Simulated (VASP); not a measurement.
Method: PBE GGA, VASP's PBE PAW potentials (set 64) (plane waves; VASP).

A VASP calculation is set up with these files.

### INCAR
```
ENCUT  =  520   ! plane-wave cut-off (eV)
ALGO  =  Normal   ! blocked Davidson
EDIFF  =  1E-6   ! SCF stop (eV)
LWAVE  =  F
ISMEAR  =  0   ! Gaussian
GGA  =  PE   ! PBE
NELM  =  100
LASPH  =  T
LMAXMIX  =  4   ! l cut-off of mixed one-centre charges
SYSTEM  =  InAs
LREAL  =  F
SIGMA  =  0.05
LCHARG  =  T
PREC  =  Accurate
```

File KPOINTS:
```
Regular mesh
0
gamma
 7 7 7
```

### POSCAR
```
InAs
1
    0.0000000000     3.0945267078     3.0945267078
    3.0945267078     0.0000000000     3.0945267078
    3.0945267078     3.0945267078     0.0000000000
In As
1 1
Direct
  0.0000000000   0.0000000000   0.0000000000
  0.2500000000   0.2500000000   0.2500000000
```

POTCAR, in this order: In_d As (PBE.64 set). Program: vasp_std.

Output

File OSZICAR:
```
       N       E                     dE             d eps       ncg     rms          rms(c)
DAV:   1     0.112179071677E+03    0.11218E+03   -0.84395E+03   520   0.143E+03
DAV:   2     0.894426964072E+00   -0.11128E+03   -0.10858E+03   540   0.319E+02
DAV:   3    -0.772219945751E+01   -0.86166E+01   -0.84962E+01   690   0.917E+01
DAV:   4    -0.795931331387E+01   -0.23711E+00   -0.23686E+00   605   0.171E+01
DAV:   5    -0.796862890008E+01   -0.93156E-02   -0.93153E-02   740   0.305E+00    0.405E+00
DAV:   6    -0.772934876713E+01    0.23928E+00   -0.44350E-01   747   0.118E+01    0.228E+00
DAV:   7    -0.771031275331E+01    0.19036E-01   -0.12942E-01   743   0.328E+00    0.689E-01
DAV:   8    -0.771150672932E+01   -0.11940E-02   -0.12214E-02   615   0.158E+00    0.173E-01
DAV:   9    -0.771219588121E+01   -0.68915E-03   -0.12829E-03   635   0.458E-01    0.107E-01
DAV:  10    -0.771231339024E+01   -0.11751E-03   -0.16583E-04   707   0.157E-01    0.699E-02
DAV:  11    -0.771236033478E+01   -0.46945E-04   -0.15836E-04   560   0.130E-01    0.542E-02
DAV:  12    -0.771236228673E+01   -0.19520E-05   -0.10793E-05   565   0.271E-02    0.157E-02
DAV:  13    -0.771236251228E+01   -0.22555E-06   -0.19950E-06   596   0.907E-03
   1 F= -.77123625E+01 E0= -.77122501E+01  d E =-.224872E-03
```

File OUTCAR:
```
------------------------ aborting loop because EDIFF is reached ----------------------------------------
  FORCE on cell =-STRESS in cart. coord.  units (eV):
  Direction    XX          YY          ZZ          XY          YZ          ZX
  --------------------------------------------------------------------------------------
  Total        0.0031136      0.0031136      0.0031136      0.0000000      0.0000000     -0.0000000
  in kB        0.0841715      0.0841715      0.0841715      0.0000000      0.0000000     -0.0000000
  external PRESSURE =       0.0841715 kB  Pullay stress =       0.0000000 kB
  volume of cell :       59.27
      direct lattice vectors                 reciprocal lattice vectors
     0.000000000  3.094526708  3.094526708    -0.161575597  0.161575597  0.161575597
     3.094526708  0.000000000  3.094526708     0.161575597 -0.161575597  0.161575597
     3.094526708  3.094526708  0.000000000     0.161575597  0.161575597 -0.161575597
  FREE ENERGIE OF THE ION-ELECTRON SYSTEM (eV)
  ---------------------------------------------------
  free  energy   TOTEN  =        -7.7123625123 eV

  energy  without entropy=       -7.7121376401  energy(sigma->0) =       -7.71225008
```
(Selected blocks of OUTCAR.)

OUTCAR:
```
 val. band max:        3.8330408434   @ k =   0.0000   0.0000   0.0000

 cond. band min:       4.6698240700   @ k =   0.4286   0.0000   0.0000


 Fermi energy:         3.8482692617

 k-point     1 :       0.0000    0.0000    0.0000
  band No.  band energies     occupation
      1     -10.4361      2.00000
      2     -10.4361      2.00000
      3     -10.4361      2.00000
      4     -10.3369      2.00000
      5     -10.3369      2.00000
      6      -7.6012      2.00000
      7       3.2832      2.00000
      8       3.8330      1.33333
      9       3.8330      1.33333
     10       3.8330      1.33333
     11       7.7030      0.00000
     12       7.7030      0.00000
     13       7.7030      0.00000

 k-point     2 :       0.1429    0.0000    0.0000
  band No.  band energies     occupation
      1     -10.4546      2.00000
      2     -10.4302      2.00000
      3     -10.4302      2.00000
      4     -10.3368      2.00000
      5     -10.3368      2.00000
      6      -7.4173      2.00000
      7       1.6514      2.00000
      8       3.6175      2.00000
      9       3.6175      2.00000
     10       4.8024      0.00000
     11       7.8818      0.00000
     12       8.0233      0.00000
     13       8.0233      0.00000

 k-point     3 :       0.2857    0.0000    0.0000
  band No.  band energies     occupation
      1     -10.4940      2.00000
      2     -10.4190      2.00000
      3     -10.4190      2.00000
      4     -10.3350      2.00000
      5     -10.3350      2.00000
      6      -6.9339      2.00000
      7      -0.1758      2.00000
      8       3.2291      2.00000
      9       3.2291      2.00000
     10       4.8584      0.00000
     11       8.4366      0.00000
     12       8.4366      0.00000
     13       9.1851      0.00000

 k-point     4 :       0.4286    0.0000    0.0000
  band No.  band energies     occupation
      1     -10.5238      2.00000
      2     -10.4122      2.00000
      3     -10.4122      2.00000
...
```

Unless said otherwise, spin-orbit coupling is left out, though it shifts the bands of the heavy elements here.

The compound is InAs in the zinc blende structure. PBE wrongly leaves this semiconductor without a gap: at Γ the s-like conduction level falls below the threefold valence level, which is then only partly filled (occupations of 1.33333). The "val. band max" and "cond. band min" printed in OUTCAR therefore don't bound a real gap. It was relaxed first, which changed the volume by +7 %.
